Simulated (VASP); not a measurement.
# SnCl2 (R3m) in VASP: single point with PBE

Aim: the single point of SnCl2 with PBE.

Program: VASP 6.6.1. These are calculated values, not measurements. Logs are shortened: lines on timing, memory, paths and dates and some standing lists are left out, and cuts for length are marked.

## 1. The cell of the first run

It takes space group R3m (No. 160, trigonal). Conventional cell: a = 4.008 Å, b = 4.008 Å, c = 18.732 Å, α = 90.00°, β = 90.00°, γ = 120.00°. Sn (site symmetry 3m) has 6 Cl at 2.87 Å within 3.8 Å. Cl (site symmetry 3m) has 3 Sn at 2.87 Å and 4 Cl at 3.40 to 3.66 Å within 3.8 Å. Cl (site symmetry 3m) has 3 Sn at 2.87 Å and 4 Cl at 3.40 to 3.66 Å within 3.8 Å.

## 2. Single point, PBE

INCAR reads:

```
PREC = Accurate
ENCUT = 500
EDIFF = 1E-6
ISMEAR = -1
SIGMA = 0.05
LREAL = False
LASPH = True
NELM = 120
ALGO = Normal
ISIF = 2
LWAVE = False
LCHARG = True
GGA = PE
LELF = True
LVHAR = True
NBANDS = 21
GGA_COMPAT = False
```

KPOINTS reads:

```
Automatic mesh
0
Gamma
  6 6 6
```

POSCAR reads:

```
SnCl2
1.0
    2.0039345236      1.1569721366      6.2438452305
   -2.0039345236      1.1569721366      6.2438452305
    0.0000000000     -2.3139442733      6.2438452305
Sn Cl
1 2
Direct
    0.0000828249      0.0000828249      0.0000828249
    0.4241129274      0.4241129274      0.4241129274
    0.2424709143      0.2424709143      0.2424709143
```

Potentials or basis: VASP PAW PBE potentials, release 64 (Sn_d, Cl).

Started as:

```
cat potpaw_PBE.64/Sn_d/POTCAR potpaw_PBE.64/Cl/POTCAR > POTCAR
mpirun -np 1 vasp_std > vasp.out
```

OUTCAR:

```text
PREC = Accurate
   ENCUT = 500
   EDIFF = 1E-6
   ISMEAR = -1
   LREAL = False
   LASPH = True
   NELM = 120
   ISIF = 2
   GGA = PE

 ion  position               nearest neighbor table
   1  0.000  0.000  0.000-   2 2.87   2 2.87   2 2.87   3 2.87   3 2.87   3 2.87
   2  0.424  0.424  0.424-   1 2.87   1 2.87   1 2.87
   3  0.242  0.242  0.242-   1 2.87   1 2.87   1 2.87

  LATTYP: Found a trigonal (rhomboedric) cell.
 ALAT       =     6.6588243228
 COS(alpha) =     0.8188651833

  Lattice vectors:

 A1 = (   2.0039345236,   1.1569721366,   6.2438452305)
 A2 = (  -2.0039345236,   1.1569721366,   6.2438452305)
 A3 = (   0.0000000000,  -2.3139442733,   6.2438452305)

Analysis of symmetry for initial positions (statically):
=====================================================================
 Subroutine PRICEL returns:
 Original cell was already a primitive cell.

 Routine SETGRP: Setting up the symmetry group for a
 trigonal (rhombohedral) supercell.

 Subroutine GETGRP returns: Found  6 space group operations
 (whereof  6 operations were pure point group operations)
 out of a pool of 12 trial point group operations.

The static configuration has the point symmetry C_3v.

Analysis of symmetry for dynamics (positions and initial velocities):
=====================================================================
 Subroutine PRICEL returns:
 Original cell was already a primitive cell.

 Routine SETGRP: Setting up the symmetry group for a
 trigonal (rhombohedral) supercell.

 Subroutine GETGRP returns: Found  6 space group operations
 (whereof  6 operations were pure point group operations)
 out of a pool of 12 trial point group operations.

The dynamic configuration has the point symmetry C_3v.

 Subroutine INISYM returns: Found  6 space group operations
 (whereof  6 operations are pure point group operations),
 and found     1 'primitive' translations

----------------------------------------------------------------------------------------

                                     Primitive cell

  volume of cell :      86.8580

  direct lattice vectors                    reciprocal lattice vectors
     2.003934524  1.156972137  6.243845230     0.249509150  0.144054175  0.053385906
    -2.003934524  1.156972137  6.243845230    -0.249509150  0.144054175  0.053385906
     0.000000000 -2.313944273  6.243845230     0.000000000 -0.288108350  0.053385906

  length of vectors
     6.658824323  6.658824323  6.658824323     0.293012758  0.293012758  0.293012758

  position of ions in fractional coordinates (direct lattice)
     0.000082825  0.000082825  0.000082825
     0.424112927  0.424112927  0.424112927
     0.242470914  0.242470914  0.242470914

  ion indices of the primitive-cell ions
   primitive index   ion index
                 1           1
                 2           2
                 3           3

----------------------------------------------------------------------------------------

 KPOINTS: Automatic mesh

Automatic generation of k-mesh.
 Grid dimensions read from file:
 generate k-points for:    6    6    6

 Generating k-lattice:

  Cartesian coordinates                     Fractional coordinates (reciprocal lattice)
     0.041584858  0.024009029  0.008897651     0.166666667  0.000000000  0.000000000
    -0.041584858  0.024009029  0.008897651     0.000000000  0.166666667  0.000000000
     0.000000000 -0.048018058  0.008897651     0.000000000  0.000000000  0.166666667

  Length of vectors
     0.048835460  0.048835460  0.048835460

  Shift w.r.t. Gamma in fractional coordinates (k-lattice)
     0.000000000  0.000000000  0.000000000

 Subroutine IBZKPT returns following result:
 ===========================================

 Found     32 irreducible k-points:

 Following reciprocal coordinates:
            Coordinates               Weight
  0.000000  0.000000  0.000000      1.000000
  0.166667 -0.000000 -0.000000      6.000000
  0.333333  0.000000 -0.000000      6.000000
  0.500000  0.000000  0.000000      3.000000
  0.166667  0.166667 -0.000000      6.000000
  0.333333  0.166667  0.000000     12.000000
[... 16 lines left out ...]
  0.500000  0.500000  0.166667      6.000000
 -0.333333  0.500000  0.166667     12.000000
 [... further k-points ...]
   k-points           NKPTS =     32   k-points in BZ     NKDIM =     32   number of bands    NBANDS=     21
   number of dos      NEDOS =    301   number of ions     NIONS =      3
   total plane-waves  NPLWV = 125000
   dimension x,y,z NGX =    50 NGY =   50 NGZ =   50
   dimension x,y,z NGXF=   100 NGYF=  100 NGZF=  100
   ions per type =               1   2
   NGX,Y,Z   is equivalent  to a cutoff of  12.48, 12.48, 12.48 a.u.
   NGXF,Y,Z  is equivalent  to a cutoff of  24.97, 24.97, 24.97 a.u.
 SYSTEM =  unknown system
   PREC   = accura    normal or accurate (medium, high low for compatibility)
   ISTART =      0    job   : 0-new  1-cont  2-samecut
   ICHARG =      2    charge: 1-file 2-atom 10-const
   ISPIN  =      1    spin polarized calculation?
   LNONCOLLINEAR =      F non collinear calculations
   LSORBIT =      F    spin-orbit coupling
   LASPH  =      T    aspherical Exc in radial PAW
   ENCUT  =  500.0 eV  36.75 Ry    6.06 a.u.  12.14 12.14 12.14*2*pi/ulx,y,z
   NELM   =    120;   NELMIN=  2; NELMDL= -5     # of ELM steps
   EDIFF  = 0.1E-05   stopping-criterion for ELM
   LREAL  =      F    real-space projection
   EDIFFG = 0.1E-04   stopping-criterion for IOM
   NSW    =      0    number of steps for IOM
   IBRION =     -1    ionic relax: 0-MD 1-quasi-New 2-CG
   NFREE  =      0    steps in history (QN), initial steepest desc. (CG)
   ISIF   =      2    stress and relaxation
   ISYM   =      2    0-nonsym 1-usesym 2-fastsym
   POTIM  = 0.5000    time-step for ionic-motion
   TEBEG  =    0.0;   TEEND  =   0.0 temperature during run
   PSTRESS=    0.0 pullay stress
   NELECT =      28.0000    total number of electrons
   NUPDOWN=      -1.0000    fix difference up-down
   EMIN   =  10.00;   EMAX   =-10.00  energy-range for DOS
   EFERMI =   0.00;   METHOD = LEGACY
   ISMEAR =    -1;   SIGMA  =   0.05  broadening in eV -4-tet -1-fermi 0-gaus
   EFERMI_NEDOS =   21; number of points for ismear=-14 and -15
   IALGO  =     38    algorithm
   IMIX   =      4    mixing-type and parameters
     AMIX     =   0.40;   BMIX     =  1.00
     AMIX_MAG =   1.60;   BMIX_MAG =  1.00
  volume/ion in A,a.u.               =      28.95       195.38
  Fermi-wavevector in a.u.,A,eV,Ry     =   1.122512  2.121240 17.143785  1.260033
  Thomas-Fermi vector in A             =   2.259172
   LORBIT       =      0    0 simple, 1 ext, 2 COOP (PROOUT), +10 PAW based schemes
   GGA     = PE    functional components
   LHFCALC =     F    Hartree Fock is set to
   AEXX    =    0.0000 exact exchange contribution
   IVDW    =     0    specifies the selected vdW correction
   LEPSILON=     F    determine dielectric tensor
   LRPA    =     F    only Hartree local field effects (RPA)
 non-spin polarized calculation
  energy-cutoff  :      500.00
  volume of cell :       86.86
 maximum number of plane-waves:      2248
 NGX is ok and might be reduce to    50
   NGX = 25   NGY = 25   NGZ = 25

 number of electron      28.0000001 magnetization

 Free energy of the ion-electron system (eV)
  ---------------------------------------------------
  ext. energy  EPLUGINS =         0.00000000
  ---------------------------------------------------
  free energy    TOTEN  =       -10.10682590 eV

  energy without entropy =      -10.10682590  energy(sigma->0) =      -10.10682590

 E-fermi :   3.1112     XC(G=0):  -8.4074

 val. band max:        1.9967323191   @ k =  -0.1667   0.1667   0.0000
 cond. band min:       4.5159206414   @ k =   0.5000   0.0000   0.0000
 fundamental gap:      2.5191883223
 Fermi energy:         3.1112238571

 k-point     1 :       0.0000    0.0000    0.0000
  band No.  band energies     occupation
      1     -18.6244      2.00000
      2     -18.6244      2.00000
      3     -18.5886      2.00000
      4     -18.5777      2.00000
      5     -18.5777      2.00000
      6     -12.4347      2.00000
[... 13 lines left out ...]
     20      11.9380      0.00000
     21      11.9380      0.00000

 k-point     2 :       0.1667   -0.0000   -0.0000
  band No.  band energies     occupation
      1     -18.6265      2.00000
      2     -18.6178      2.00000
      3     -18.5848      2.00000
      4     -18.5838      2.00000
      5     -18.5787      2.00000
      6     -12.3347      2.00000
[... 13 lines left out ...]
     20      11.3751      0.00000
     21      12.2421      0.00000

 k-point     3 :       0.3333    0.0000   -0.0000
  band No.  band energies     occupation
      1     -18.6315      2.00000
      2     -18.6044      2.00000
      3     -18.5959      2.00000
      4     -18.5806      2.00000
      5     -18.5765      2.00000
      6     -12.1170      2.00000
[... 13 lines left out ...]
     20      11.6155      0.00000
     21      12.5157      0.00000

 k-point     4 :       0.5000    0.0000    0.0000
  band No.  band energies     occupation
      1     -18.6341      2.00000
      2     -18.6019      2.00000
      3     -18.5977      2.00000
      4     -18.5816      2.00000
      5     -18.5722      2.00000
      6     -11.9968      2.00000
[... 13 lines left out ...]
     20      11.7552      0.00000
     21      12.5705      0.00000

 k-point     5 :       0.1667    0.1667   -0.0000
  band No.  band energies     occupation
      1     -18.6265      2.00000
      2     -18.6178      2.00000
      3     -18.5848      2.00000
      4     -18.5838      2.00000
      5     -18.5787      2.00000
      6     -12.3239      2.00000
[... 13 lines left out ...]
     20      11.3939      0.00000
     21      12.1050      0.00000
[... 382 lines left out ...]
     20      11.2524      0.00000
     21      12.3592      0.00000

 k-point    22 :      -0.1667    0.3333    0.1667
  band No.  band energies     occupation
      1     -18.6277      2.00000
      2     -18.6034      2.00000
      3     -18.5998      2.00000
      4     -18.5838      2.00000
      5     -18.5731      2.00000
      6     -11.9860      2.00000
[... 13 lines left out ...]
     20      11.5389      0.00000
     21      12.8042      0.00000

 k-point    23 :       0.5000    0.5000    0.1667
  band No.  band energies     occupation
      1     -18.6315      2.00000
      2     -18.6044      2.00000
      3     -18.5960      2.00000
      4     -18.5806      2.00000
      5     -18.5765      2.00000
      6     -12.0211      2.00000
[... 13 lines left out ...]
     20      11.4638      0.00000
     21      11.9815      0.00000

 k-point    24 :      -0.3333    0.5000    0.1667
  band No.  band energies     occupation
      1     -18.6277      2.00000
      2     -18.6034      2.00000
      3     -18.5998      2.00000
      4     -18.5837      2.00000
      5     -18.5730      2.00000
      6     -11.9322      2.00000
[... 13 lines left out ...]
     20      11.2545      0.00000
     21      12.2952      0.00000

 [... further k-points ...]

------------------------ aborting loop because EDIFF is reached ----------------------------------------

  FORCE on cell =-STRESS in cart. coord.  units (eV):
  Direction    XX          YY          ZZ          XY          YZ          ZX
  --------------------------------------------------------------------------------------
  -------------------------------------------------------------------------------------
  Total        0.9562852      0.9562852      0.8617695      0.0000000     -0.0000000      0.0000000
  in kB       17.6395790     17.6395790     15.8961470      0.0000000     -0.0000000      0.0000000
  external PRESSURE =      17.0584350 kB  Pullay stress =       0.0000000 kB

 VOLUME and BASIS-vectors are now :
 -----------------------------------------------------------------------------
  energy-cutoff  :      500.00
  volume of cell :       86.86
      direct lattice vectors                 reciprocal lattice vectors
     2.003934524  1.156972137  6.243845230     0.249509150  0.144054175  0.053385906
    -2.003934524  1.156972137  6.243845230    -0.249509150  0.144054175  0.053385906
     0.000000000 -2.313944273  6.243845230     0.000000000 -0.288108350  0.053385906

 POSITION                                       TOTAL-FORCE (eV/Angst)
 -----------------------------------------------------------------------------------
      0.00000     -0.00000      0.00155         0.000000      0.000000     -0.005785
      0.00000     -0.00000      7.94429         0.000000     -0.000000      0.024013
      0.00000     -0.00000      4.54185         0.000000      0.000000     -0.018228
 -----------------------------------------------------------------------------------
    total drift:                               -0.000000     -0.000000     -0.000094

  FREE ENERGIE OF THE ION-ELECTRON SYSTEM (eV)
  ---------------------------------------------------
  free  energy   TOTEN  =       -10.1068258986 eV

  energy  without entropy=      -10.1068258986  energy(sigma->0) =      -10.10682590
```

Wall time 2.3 min (1 thread of Intel Xeon 8481C, shared host); peak memory 0.36 GiB.

Results:

```
Free energy            : -10.1068 eV
Pressure               : 1.7 GPa
Largest force          : 0.024 eV/Å
Band gap on the k mesh : 2.52 eV (least direct gap 2.78 eV)
```

Forces in eV/Å, atoms in the order of the input:
```
Sn   0.000  0.000 -0.006
Cl   0.000  0.000  0.024
Cl   0.000  0.000 -0.018
```

Stress tensor (GPa, compression positive):
```
1.76 0.00 0.00
0.00 1.76 0.00
0.00 0.00 1.59
```

Levels at points of the mesh, in eV from the valence-band top:
| k point | band 11 | band 12 | band 13 | band 14 | band 15 | band 16 | band 17 | band 18 |
| --- | --- | --- | --- | --- | --- | --- | --- | --- |
| (0.00, 0.00, 0.00) | -1.55 | -1.55 | -1.33 | -1.14 | 3.48 | 4.55 | 4.55 | 8.20 |
| (0.50, 0.00, 0.00) | -2.38 | -1.87 | -1.33 | -0.46 | 2.52 | 4.53 | 4.78 | 8.57 |
| (0.50, 0.50, 0.00) | -2.59 | -1.61 | -1.58 | -0.23 | 2.79 | 4.50 | 4.53 | 7.89 |
| (0.50, 0.50, 0.50) | -1.94 | -1.40 | -1.40 | -0.17 | 2.96 | 4.50 | 4.50 | 7.81 |

Caveat: spin-orbit coupling is left out, which moves the levels of the heavy elements. A k mesh can miss the band edges.
